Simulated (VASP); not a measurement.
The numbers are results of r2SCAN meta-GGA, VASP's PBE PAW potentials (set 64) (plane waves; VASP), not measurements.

A VASP calculation is set up with these files.

INCAR:
```
# general
SYSTEM  = AlN
PREC    = Accurate
ENCUT   = 600   # plane-wave cut-off (eV)
LREAL   = .False.   # projection in real space or not
LASPH   = .True.   # aspherical one-centre terms

# electronic loop
EDIFF   = 1E-7
NELM    = 100
ALGO    = Normal
LMIXTAU = .True.

# smearing
ISMEAR  = 0
SIGMA   = 0.05

# functional
METAGGA = R2SCAN

# ions
IBRION  = 2   # conjugate gradients
NSW     = 40   # most ionic steps
ISIF    = 3
EDIFFG  = -0.01
PSTRESS = 300   # kbar

# output
LWAVE   = .False.
LCHARG  = .False.
```

### POSCAR
```
AlN
1
    1.4998356192    -2.5977914868    -0.0000000000
    1.4998356192     2.5977914868     0.0000000000
    0.0000000000    -0.0000000000     4.7574836673
Al N
2 2
Direct
  0.6666670000   0.3333330000   0.4986259558
  0.3333330000   0.6666670000   0.9986259558
  0.6666670000   0.3333330000   0.8833740442
  0.3333330000   0.6666670000   0.3833740442
```

### KPOINTS
```
Automatic mesh
0
Gamma
8 8 4
0 0 0
```

POTCAR, in this order: Al N (PBE.64 set). Program: vasp_std.

Output of the run:

### OSZICAR
```
       N       E                     dE             d eps       ncg     rms          rms(c)
DAV:   1     0.533336633234E+02    0.53334E+02   -0.88023E+03   720   0.140E+03
DAV:   2    -0.425337711107E+02   -0.95867E+02   -0.87529E+02  1052   0.273E+02
DAV:   3    -0.469900655063E+02   -0.44563E+01   -0.44306E+01   952   0.628E+01
DAV:   4    -0.470259766178E+02   -0.35911E-01   -0.35906E-01   836   0.637E+00
DAV:   5    -0.470264311450E+02   -0.45453E-03   -0.45452E-03   912   0.721E-01    0.136E+01
DAV:   6    -0.384804153382E+02    0.85460E+01   -0.14202E+01   860   0.314E+01    0.625E+00
DAV:   7    -0.375942298513E+02    0.88619E+00   -0.83590E-01   768   0.981E+00    0.330E+00
DAV:   8    -0.395912587169E+02   -0.19970E+01   -0.15037E+00   824   0.121E+01    0.247E+00
DAV:   9    -0.378194263914E+02    0.17718E+01   -0.10136E+00   720   0.108E+01    0.401E-01
DAV:  10    -0.379652770319E+02   -0.14585E+00   -0.85628E-02   764   0.348E+00    0.410E-01
DAV:  11    -0.379446367555E+02    0.20640E-01   -0.90692E-03   764   0.116E+00    0.397E-01
DAV:  12    -0.380241557653E+02   -0.79519E-01   -0.75275E-03   720   0.102E+00    0.201E-01
DAV:  13    -0.380688654831E+02   -0.44710E-01   -0.15553E-02   784   0.129E+00    0.135E-01
DAV:  14    -0.380690338807E+02   -0.16840E-03   -0.20610E-04   836   0.172E-01    0.123E-01
DAV:  15    -0.380690194779E+02    0.14403E-04   -0.11748E-05   844   0.508E-02    0.130E-01
DAV:  16    -0.380691335988E+02   -0.11412E-03   -0.15023E-04   732   0.154E-01    0.506E-02
DAV:  17    -0.380691031583E+02    0.30440E-04   -0.43714E-05   764   0.900E-02    0.312E-02
DAV:  18    -0.380691407225E+02   -0.37564E-04   -0.59554E-06   776   0.308E-02    0.282E-02
DAV:  19    -0.380691101204E+02    0.30602E-04   -0.35519E-05   720   0.946E-02    0.112E-02
DAV:  20    -0.380691526115E+02   -0.42491E-04   -0.12905E-05   720   0.572E-02    0.535E-03
DAV:  21    -0.380691518498E+02    0.76174E-06   -0.35314E-07   808   0.729E-03    0.383E-03
DAV:  22    -0.380691593554E+02   -0.75056E-05   -0.20582E-07   488   0.711E-03    0.142E-03
DAV:  23    -0.380691598444E+02   -0.48903E-06   -0.79265E-08   468   0.363E-03    0.112E-03
DAV:  24    -0.380691616786E+02   -0.18342E-05   -0.19196E-08   372   0.191E-03    0.537E-04
DAV:  25    -0.380691599410E+02    0.17376E-05   -0.84787E-09   372   0.154E-03    0.292E-04
DAV:  26    -0.380691613520E+02   -0.14110E-05   -0.23977E-09   368   0.618E-04    0.210E-04
DAV:  27    -0.380691609892E+02    0.36282E-06   -0.11144E-09   360   0.488E-04    0.105E-04
DAV:  28    -0.380691611885E+02   -0.19927E-06   -0.17460E-10   360   0.178E-04    0.782E-05
DAV:  29    -0.380691610992E+02    0.89288E-07   -0.88733E-11   360   0.141E-04
   1 F= -.31127460E+02 E0= -.31127460E+02  d E =-.311275E+02
```

File OUTCAR:
```
------------------------ aborting loop because EDIFF is reached ----------------------------------------
  FORCE on cell =-STRESS in cart. coord.  units (eV):
  Direction    XX          YY          ZZ          XY          YZ          ZX
  --------------------------------------------------------------------------------------
  Total        6.9609917      6.9609917      6.9232282      0.0000000      0.0000000      0.0000000
  in kB      300.8336723    300.8336703    299.2016422      0.0000000      0.0000000      0.0000000
  external PRESSURE =       0.2896616 kB  Pullay stress =     300.0000000 kB
  volume of cell :       37.07
      direct lattice vectors                 reciprocal lattice vectors
     1.499835619 -2.597791487  0.000000000     0.333369866 -0.192471183  0.000000000
     1.499835619  2.597791487  0.000000000     0.333369866  0.192471183  0.000000000
     0.000000000  0.000000000  4.757483667     0.000000000  0.000000000  0.210195151
  FREE ENERGIE OF THE ION-ELECTRON SYSTEM (eV)
  ---------------------------------------------------
  free  energy   TOTEN  =       -38.0691610992 eV

  energy  without entropy=      -38.0691610992  energy(sigma->0) =      -38.06916110
  enthalpy is  TOTEN    =       -31.1274597283 eV   P V=        6.9417013709

 reached required accuracy - stopping structural energy minimisation
```
(Selected blocks of OUTCAR.)

The compound is AlN in the wurtzite structure. It was relaxed first under an external pressure of 30 GPa.
